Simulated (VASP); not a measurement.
Here is the system:

```
CELL_PARAMETERS angstrom
      2.82727     0.00000     0.00000
      0.00000     3.99837     0.00000
      0.00000     0.00000    26.00898
ATOMIC_POSITIONS crystal
  Li 0.00000 0.00000 0.30977
  Li 0.50000 0.50000 0.36412
  Li 0.00000 0.00000 0.41847
  Li 0.50000 0.50000 0.47282
  Li 0.00000 0.00000 0.52718
  Li 0.50000 0.50000 0.58153
  Li 0.00000 0.00000 0.63588
  Li 0.50000 0.50000 0.69023
  H  0.50000 0.00000 0.36412
  H  0.00000 0.50000 0.30977
  H  0.50000 0.00000 0.47282
  H  0.00000 0.50000 0.41847
  H  0.50000 0.00000 0.58153
  H  0.00000 0.50000 0.52718
  H  0.50000 0.00000 0.69023
  H  0.00000 0.50000 0.63588
```

The numbers are results of PBE GGA, VASP's PBE PAW potentials (set 64) (plane waves; VASP 6.6.1), not measurements. Numerical set-up: PREC = Normal, EDIFF = 1E-5, 450 eV cut-off, 7×5×1 Γ-centred mesh, Gaussian smearing of 0.050 eV, potentials Li_sv H.

At this cut-off the stress carries a Pulay error, which pulls relaxed volumes low.

Problem. The ions are relaxed. What does this cell relax into?

Solution. 
```
CELL_PARAMETERS angstrom
      2.82727     0.00000     0.00000
      0.00000     3.99837     0.00000
      0.00000     0.00000    26.00898
ATOMIC_POSITIONS crystal
  Li 0.00000 0.00000 0.31461
  Li 0.50000 0.50000 0.35992
  Li 0.00000 0.00000 0.41940
  Li 0.50000 0.50000 0.47219
  Li 0.00000 0.00000 0.52781
  Li 0.50000 0.50000 0.58060
  Li 0.00000 0.00000 0.64008
  Li 0.50000 0.50000 0.68539
  H  0.50000 0.00000 0.36218
  H  0.00000 0.50000 0.31030
  H  0.50000 0.00000 0.47245
  H  0.00000 0.50000 0.41862
  H  0.50000 0.00000 0.58138
  H  0.00000 0.50000 0.52755
  H  0.50000 0.00000 0.68970
  H  0.00000 0.50000 0.63782
```

Problem. How much energy does the relaxation gain?

Solution. The energy (σ→0) changes by -6.4 meV/atom, in 11 ionic steps.

| step | E(σ→0) (eV) | max force (eV/Å) | pressure (GPa) | volume (Å³) |
|---|---|---|---|---|
| 1 | -47.9148 | 0.442 | -0.98 | 294.02 |
| 2 | -47.9438 | 0.370 | -0.95 | 294.02 |
| 3 | -48.0004 | 0.160 | -0.83 | 294.02 |
| 4 | -47.9562 | 0.461 | -0.47 | 294.02 |
| 5 | -48.0102 | 0.111 | -0.73 | 294.02 |
| 6 | -48.0103 | 0.104 | -0.73 | 294.02 |
| 7 | -48.0151 | 0.060 | -0.71 | 294.02 |
| 8 | -48.0165 | 0.057 | -0.67 | 294.02 |
| 9 | -48.0170 | 0.037 | -0.69 | 294.02 |
| 10 | -48.0170 | 0.038 | -0.69 | 294.02 |
| 11 | -48.0175 | 0.025 | -0.68 | 294.02 |

The cell is a thin slab with vacuum, built from LiH (rock salt): (110) face.
